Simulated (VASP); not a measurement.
This is a PBE GGA run with VASP's PBE PAW potentials (set 64) (plane waves; VASP 6.6.1). It stopped before self-consistency and had too few bands, so its energy, moments and stress aren't converged PBE values.

The input files of a VASP run:

### INCAR
```
! general
SYSTEM =Nd
PREC   =Accurate
ENCUT  =525   ! plane-wave cut-off (eV)
LREAL  =.FALSE.
LASPH  =.TRUE.

! electronic loop
EDIFF  =1E-6
NELM   =100
ALGO   =Normal
LMAXMIX=6   ! l cut-off of mixed one-centre charges

! smearing
ISMEAR =-1   ! Fermi-Dirac
SIGMA  =0.05   ! width (eV)

! functional
GGA    =PE   ! PBE

! spin
ISPIN  =2   ! spin-polarised

! ions
ISIF   =2

! output
LWAVE  =.FALSE.
LCHARG =.FALSE.
LORBIT =11
```

File KPOINTS:
```
Automatic mesh
0
Gamma
7 7 2
0 0 0
```

### POSCAR
```
Nd
1.0
  3.7742540000   0.0000000000   0.0000000000
 -1.8871270000   3.2686000000   0.0000000000
  0.0000000000   0.0000000000  12.1050770000
Nd
4
Cartesian
  0.0000000000   0.0000000000   0.0000000000
  0.0000000000   0.0000000000   6.0525385000
 -0.0000018871   2.1790677562   3.0262692500
  1.8871288871   1.0895322438   9.0788077500
```

POTCAR, in this order: Nd (PBE.64 set). Program: vasp_std. The INCAR's line for the spin-polarised start is left out here.

Output of the run:

### OSZICAR
```
...
DAV:  12    -0.333830452917E+02    0.51491E+00   -0.41734E+00  4848   0.218E+01    0.653E+01
DAV:  13    -0.299941833392E+02    0.33889E+01   -0.17321E+00  4850   0.160E+01    0.680E+01
DAV:  14    -0.298050452839E+02    0.18914E+00   -0.62045E-01  4984   0.731E+00    0.680E+01
DAV:  15    -0.283940623995E+02    0.14110E+01   -0.73573E-01  4833   0.706E+00    0.650E+01
DAV:  16    -0.260594449482E+02    0.23346E+01   -0.40719E+00  4904   0.164E+01    0.536E+01
DAV:  17    -0.259042963393E+02    0.15515E+00   -0.13682E+00  4976   0.829E+00    0.480E+01
DAV:  18    -0.243272749257E+02    0.15770E+01   -0.89932E+00  4691   0.209E+01    0.202E+01
DAV:  19    -0.245698128134E+02   -0.24254E+00   -0.32978E+00  4820   0.130E+01    0.163E+01
DAV:  20    -0.247535872758E+02   -0.18377E+00   -0.15148E+00  4930   0.102E+01    0.159E+01
DAV:  21    -0.247763108521E+02   -0.22724E-01   -0.65448E-01  4920   0.431E+00    0.144E+01
DAV:  22    -0.248416435952E+02   -0.65333E-01   -0.68826E-01  4744   0.448E+00    0.132E+01
DAV:  23    -0.249720127530E+02   -0.13037E+00   -0.53296E-01  4992   0.383E+00    0.136E+01
DAV:  24    -0.251690065005E+02   -0.19699E+00   -0.73120E-01  4920   0.454E+00    0.170E+01
DAV:  25    -0.252055384639E+02   -0.36532E-01   -0.47386E-01  4976   0.324E+00    0.174E+01
DAV:  26    -0.252190955568E+02   -0.13557E-01   -0.30594E-01  4976   0.166E+00    0.168E+01
DAV:  27    -0.252306218613E+02   -0.11526E-01   -0.23543E-01  4873   0.121E+00    0.172E+01
DAV:  28    -0.252203324069E+02    0.10289E-01   -0.26156E-01  4680   0.206E+00    0.179E+01
DAV:  29    -0.252973740030E+02   -0.77042E-01   -0.20234E-01  4936   0.155E+00    0.179E+01
DAV:  30    -0.258805274069E+02   -0.58315E+00   -0.74800E-01  4976   0.794E+00    0.215E+01
DAV:  31    -0.260565375176E+02   -0.17601E+00   -0.40640E-01  4953   0.425E+00    0.204E+01
DAV:  32    -0.259477091497E+02    0.10883E+00   -0.39449E-01  4762   0.570E+00    0.141E+01
DAV:  33    -0.259350260923E+02    0.12683E-01   -0.30189E-01  4977   0.359E+00    0.122E+01
DAV:  34    -0.260053346765E+02   -0.70309E-01   -0.15226E-01  4810   0.222E+00    0.126E+01
DAV:  35    -0.260383388282E+02   -0.33004E-01   -0.10758E-01  4968   0.178E+00    0.126E+01
DAV:  36    -0.259568536839E+02    0.81485E-01   -0.18323E-01  4915   0.335E+00    0.111E+01
DAV:  37    -0.259051639934E+02    0.51690E-01   -0.20266E-01  4928   0.353E+00    0.933E+00
DAV:  38    -0.258939224368E+02    0.11242E-01   -0.10376E-01  4992   0.191E+00    0.862E+00
DAV:  39    -0.258987609999E+02   -0.48386E-02   -0.60272E-02  4936   0.847E-01    0.851E+00
DAV:  40    -0.259009430402E+02   -0.21820E-02   -0.39950E-02  4984   0.492E-01    0.823E+00
DAV:  41    -0.258983331009E+02    0.26099E-02   -0.34365E-02  4976   0.439E-01    0.794E+00
DAV:  42    -0.259013753334E+02   -0.30422E-02   -0.31723E-02  4920   0.288E-01    0.780E+00
DAV:  43    -0.259044217195E+02   -0.30464E-02   -0.28585E-02  4208   0.175E-01    0.774E+00
DAV:  44    -0.258960745130E+02    0.83472E-02   -0.27941E-02  4992   0.723E-01    0.730E+00
DAV:  45    -0.258851870173E+02    0.10887E-01   -0.27873E-02  4992   0.114E+00    0.676E+00
DAV:  46    -0.258844127474E+02    0.77427E-03   -0.23511E-02  4992   0.113E+00    0.582E+00
DAV:  47    -0.258805252450E+02    0.38875E-02   -0.33045E-02  4984   0.155E+00    0.487E+00
DAV:  48    -0.258726547916E+02    0.78705E-02   -0.30079E-02  4992   0.130E+00    0.409E+00
DAV:  49    -0.258721729793E+02    0.48181E-03   -0.20551E-02  4984   0.965E-01    0.392E+00
DAV:  50    -0.258661643544E+02    0.60086E-02   -0.31859E-02  4968   0.155E+00    0.385E+00
DAV:  51    -0.258556812186E+02    0.10483E-01   -0.48446E-02  4992   0.214E+00    0.359E+00
DAV:  52    -0.258570365425E+02   -0.13553E-02   -0.19449E-02  4920   0.891E-01    0.380E+00
DAV:  53    -0.258586293275E+02   -0.15928E-02   -0.10169E-02  4960   0.432E-01    0.390E+00
DAV:  54    -0.258599883184E+02   -0.13590E-02   -0.81517E-03  4856   0.440E-01    0.391E+00
DAV:  55    -0.258643871515E+02   -0.43988E-02   -0.11588E-02  4896   0.923E-01    0.314E+00
DAV:  56    -0.258652156055E+02   -0.82845E-03   -0.84483E-03  4992   0.662E-01    0.242E+00
DAV:  57    -0.258663102296E+02   -0.10946E-02   -0.74219E-03  4984   0.587E-01    0.203E+00
DAV:  58    -0.258660501913E+02    0.26004E-03   -0.10958E-02  4992   0.657E-01    0.155E+00
DAV:  59    -0.258665712922E+02   -0.52110E-03   -0.36699E-03  4672   0.319E-01    0.155E+00
DAV:  60    -0.258661619323E+02    0.40936E-03   -0.16791E-03  4984   0.172E-01    0.160E+00
DAV:  61    -0.258659323497E+02    0.22958E-03   -0.12597E-03  4912   0.238E-01    0.172E+00
DAV:  62    -0.258656388951E+02    0.29345E-03   -0.11000E-03  4912   0.169E-01    0.162E+00
DAV:  63    -0.258651702291E+02    0.46867E-03   -0.10355E-03  4888   0.144E-01    0.152E+00
DAV:  64    -0.258647033556E+02    0.46687E-03   -0.20475E-03  4976   0.302E-01    0.143E+00
DAV:  65    -0.258633708163E+02    0.13325E-02   -0.15173E-03  4992   0.201E-01    0.140E+00
DAV:  66    -0.258627151653E+02    0.65565E-03   -0.11773E-03  4904   0.259E-01    0.135E+00
DAV:  67    -0.258627973454E+02   -0.82180E-04   -0.62168E-04  3586   0.102E-01    0.135E+00
DAV:  68    -0.258627156511E+02    0.81694E-04   -0.81382E-04  4288   0.114E-01    0.135E+00
DAV:  69    -0.258619675113E+02    0.74814E-03   -0.13621E-03  4672   0.254E-01    0.134E+00
DAV:  70    -0.258606474446E+02    0.13201E-02   -0.24350E-03  4728   0.378E-01    0.129E+00
DAV:  71    -0.258647297903E+02   -0.40823E-02   -0.12538E-02  4936   0.119E+00    0.223E+00
DAV:  72    -0.258647165485E+02    0.13242E-04   -0.20151E-03  4890   0.353E-01    0.213E+00
DAV:  73    -0.258648025594E+02   -0.86011E-04   -0.81799E-04  4888   0.176E-01    0.212E+00
DAV:  74    -0.258639436450E+02    0.85891E-03   -0.16090E-03  4985   0.315E-01    0.207E+00
DAV:  75    -0.258641250625E+02   -0.18142E-03   -0.42994E-04  4368   0.122E-01    0.207E+00
DAV:  76    -0.258653656880E+02   -0.12406E-02   -0.15687E-03  4697   0.463E-01    0.201E+00
DAV:  77    -0.258662907300E+02   -0.92504E-03   -0.12141E-02  4688   0.864E-01    0.183E+00
DAV:  78    -0.258668404082E+02   -0.54968E-03   -0.46331E-03  4976   0.575E-01    0.176E+00
DAV:  79    -0.258672033529E+02   -0.36294E-03   -0.27294E-03  4920   0.347E-01    0.171E+00
DAV:  80    -0.258676659939E+02   -0.46264E-03   -0.26054E-03  4856   0.290E-01    0.169E+00
DAV:  81    -0.258646831674E+02    0.29828E-02   -0.13000E-01  4560   0.271E+00    0.191E+00
DAV:  82    -0.258706611541E+02   -0.59780E-02   -0.92347E-03  4597   0.875E-01    0.199E+00
DAV:  83    -0.258711489236E+02   -0.48777E-03   -0.26539E-03  4960   0.230E-01    0.192E+00
DAV:  84    -0.258710764256E+02    0.72498E-04   -0.78647E-04  4228   0.130E-01    0.191E+00
DAV:  85    -0.258712716427E+02   -0.19522E-03   -0.74126E-04  4792   0.277E-01    0.200E+00
DAV:  86    -0.258410987505E+02    0.30173E-01   -0.36474E-01  4256   0.431E+00    0.142E+00
DAV:  87    -0.258649699563E+02   -0.23871E-01   -0.24259E-02  4622   0.164E+00    0.123E+00
DAV:  88    -0.258671995050E+02   -0.22295E-02   -0.74125E-03  4976   0.679E-01    0.108E+00
DAV:  89    -0.258679603292E+02   -0.76082E-03   -0.43426E-03  4864   0.649E-01    0.874E-01
DAV:  90    -0.258686783999E+02   -0.71807E-03   -0.29096E-03  4968   0.347E-01    0.839E-01
DAV:  91    -0.258694318533E+02   -0.75345E-03   -0.31423E-03  4792   0.352E-01    0.794E-01
DAV:  92    -0.258696730188E+02   -0.24117E-03   -0.12029E-03  4809   0.169E-01    0.775E-01
DAV:  93    -0.258691123129E+02    0.56071E-03   -0.38813E-04  4584   0.237E-01    0.836E-01
DAV:  94    -0.258695249448E+02   -0.41263E-03   -0.40113E-04  4776   0.153E-01    0.812E-01
DAV:  95    -0.258678170718E+02    0.17079E-02   -0.37236E-03  4528   0.537E-01    0.911E-01
DAV:  96    -0.258670686421E+02    0.74843E-03   -0.21000E-03  4984   0.384E-01    0.961E-01
DAV:  97    -0.258677939273E+02   -0.72529E-03   -0.41239E-04  4599   0.203E-01    0.923E-01
DAV:  98    -0.258694130009E+02   -0.16191E-02   -0.61279E-03  4408   0.644E-01    0.829E-01
DAV:  99    -0.258704935236E+02   -0.10805E-02   -0.43364E-03  4880   0.526E-01    0.743E-01
DAV: 100    -0.258713870641E+02   -0.89354E-03   -0.33197E-03  4664   0.455E-01
   1 F= -.25871387E+02 E0= -.25811029E+02  d E =-.120716E+00  mag=    16.2126
```

### OUTCAR
```
------------------------ aborting loop EDIFF was not reached (unconverged)  ----------------------------
  FORCE on cell =-STRESS in cart. coord.  units (eV):
  Direction    XX          YY          ZZ          XY          YZ          ZX
  --------------------------------------------------------------------------------------
  Total       -2.3704688     -2.3704690     -2.2258349     -0.0000000      0.0000000      0.0000000
  in kB      -25.4322254    -25.4322278    -23.8804807     -0.0000000      0.0000000      0.0000000
  external PRESSURE =     -24.9149780 kB  Pullay stress =       0.0000000 kB
  volume of cell :      149.33
      direct lattice vectors                 reciprocal lattice vectors
     3.774254000  0.000000000  0.000000000     0.264953021  0.152970691  0.000000000
    -1.887127000  3.268600000  0.000000000     0.000000000  0.305941382  0.000000000
     0.000000000  0.000000000 12.105077000     0.000000000  0.000000000  0.082609966
 POSITION                                       TOTAL-FORCE (eV/Angst)
 -----------------------------------------------------------------------------------
      0.00000      0.00000      0.00000         0.000000      0.000000      0.000000
      0.00000      0.00000      6.05254         0.000000      0.000000      0.000000
     -0.00000      2.17907      3.02627        -0.000000      0.000000      0.000000
      1.88713      1.08953      9.07881         0.000000     -0.000000     -0.000000
 -----------------------------------------------------------------------------------
    total drift:                               -0.000000      0.000000      0.000000
  FREE ENERGIE OF THE ION-ELECTRON SYSTEM (eV)
  ---------------------------------------------------
  free  energy   TOTEN  =       -25.8713870641 eV

  energy  without entropy=      -25.7506711213  energy(sigma->0) =      -25.81102909

 total charge

# of ion       s       p       d       f       tot
--------------------------------------------------
    1        2.025   5.388   0.496   3.307  11.216
    2        2.025   5.388   0.496   3.307  11.216
    3        2.027   5.387   0.489   3.283  11.185
    4        2.027   5.387   0.489   3.283  11.185
--------------------------------------------------
tot          8.103  21.550   1.970  13.180  44.803

 magnetization (x)

# of ion       s       p       d       f       tot
--------------------------------------------------
    1       -0.005  -0.097   0.182   3.290   3.369
    2       -0.005  -0.097   0.182   3.290   3.369
    3       -0.007  -0.094   0.165   3.264   3.328
    4       -0.007  -0.094   0.165   3.264   3.328
--------------------------------------------------
tot         -0.025  -0.381   0.694  13.107  13.396
```
(Selected blocks of OUTCAR.)

### stdout
```
...
 -----------------------------------------------------------------------------
|                                                                             |
|           W    W    AA    RRRRR   N    N  II  N    N   GGGG   !!!           |
|           W    W   A  A   R    R  NN   N  II  NN   N  G    G  !!!           |
|           W    W  A    A  R    R  N N  N  II  N N  N  G       !!!           |
|           W WW W  AAAAAA  RRRRR   N  N N  II  N  N N  G  GGG   !            |
|           WW  WW  A    A  R   R   N   NN  II  N   NN  G    G                |
|           W    W  A    A  R    R  N    N  II  N    N   GGGG   !!!           |
|                                                                             |
|     The electronic self-consistency was not achieved in the given           |
|     number of steps (NELM). The forces and other quantities evaluated       |
|     might not be reliable so examine the results carefully. If you find     |
|     spurious results, we suggest increasing NELM, if you were close to      |
|     convergence or switching to a different ALGO or adjusting the           |
|     density mixing parameters otherwise.                                    |
|                                                                             |
 -----------------------------------------------------------------------------

 -----------------------------------------------------------------------------
|                                                                             |
|           W    W    AA    RRRRR   N    N  II  N    N   GGGG   !!!           |
|           W    W   A  A   R    R  NN   N  II  NN   N  G    G  !!!           |
|           W    W  A    A  R    R  N N  N  II  N N  N  G       !!!           |
|           W WW W  AAAAAA  RRRRR   N  N N  II  N  N N  G  GGG   !            |
|           WW  WW  A    A  R   R   N   NN  II  N   NN  G    G                |
|           W    W  A    A  R    R  N    N  II  N    N   GGGG   !!!           |
|                                                                             |
|     Your highest band is occupied at some k-points! Unless you are          |
|     performing a calculation for an insulator or semiconductor, without     |
|     unoccupied bands, you have included TOO FEW BANDS!! Please increase     |
|     the parameter NBANDS in file INCAR to ensure that the highest band      |
|     is unoccupied at all k-points. It is always recommended to include      |
|     a few unoccupied bands to accelerate the convergence of                 |
|     molecular-dynamics runs (even for insulators or semiconductors),        |
|     since the presence of unoccupied bands improves wavefunction            |
|     prediction and helps to suppress 'band-crossings'.                      |
|                                                                             |
 -----------------------------------------------------------------------------

   1 F= -.25871387E+02 E0= -.25811029E+02  d E =-.120716E+00  mag=    16.2126
```

Convergence was not reached.

The run has a ferromagnetic start, with 3 μB on each atom; no other magnetic order was tried in it.

The structure is a computed database's Nd entry (double hcp) with its cell scaled, so the pressure isn't that of the entry's own cell; how it stands against other phases isn't given here. The cell was not relaxed at this level. The run is one of a series of settings (ENCUT = 525 against the base run), some of them coarse on purpose. VASP warned that the highest band is occupied, so more bands are needed.
